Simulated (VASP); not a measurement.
Elastic constants (GPa) of a crystal from LDA (Ceperley-Alder, Perdew-Zunger), VASP's LDA PAW potentials (set 64) run with VASP:

|  | xx | yy | zz | yz | xz | xy |
|---|---|---|---|---|---|---|
| xx | 39.8 | 15.5 | 15.5 | 0.0 | 0.0 | 0.0 |
| yy | 15.5 | 39.8 | 15.5 | 0.0 | 0.0 | 0.0 |
| zz | 15.5 | 15.5 | 39.8 | 0.0 | 0.0 | 0.0 |
| yz | 0.0 | 0.0 | 0.0 | 9.9 | 0.0 | 0.0 |
| xz | 0.0 | 0.0 | 0.0 | 0.0 | 9.9 | 0.0 |
| xy | 0.0 | 0.0 | 0.0 | 0.0 | 0.0 | 9.9 |

Problem. Work out the Voigt, Reuss and Hill moduli, Young's modulus and Poisson's ratio.

Solution. All eigenvalues are positive (smallest 9.9 GPa), so the crystal is stable. K_V = (C11+C22+C33+2(C12+C13+C23))/9 = (119.4 + 2×46.5)/9 = 23.6 GPa; G_V = (119.4 − 46.5 + 3×29.7)/15 = 10.8 GPa. From the compliances, K_R = 23.6 GPa and G_R = 10.7 GPa. Hill: K = 23.6 GPa, G = 10.7 GPa, E = 9KG/(3K+G) = 28.0 GPa, ν = (3K−2G)/(2(3K+G)) = 0.302. K/G = 2.20, above Pugh's 1.75; universal anisotropy A^U = 0.05.

Problem. With a density of 1.96 g/cm³, what are the mean sound speeds?

Solution. v_l = √((K+4G/3)/ρ) = 4.40 km/s and v_t = √(G/ρ) = 2.34 km/s. The crystal is K$_{2}$S (antifluorite), cubic.

The compound is K2S in the antifluorite structure. It was relaxed first, which changed the volume by -8 %.
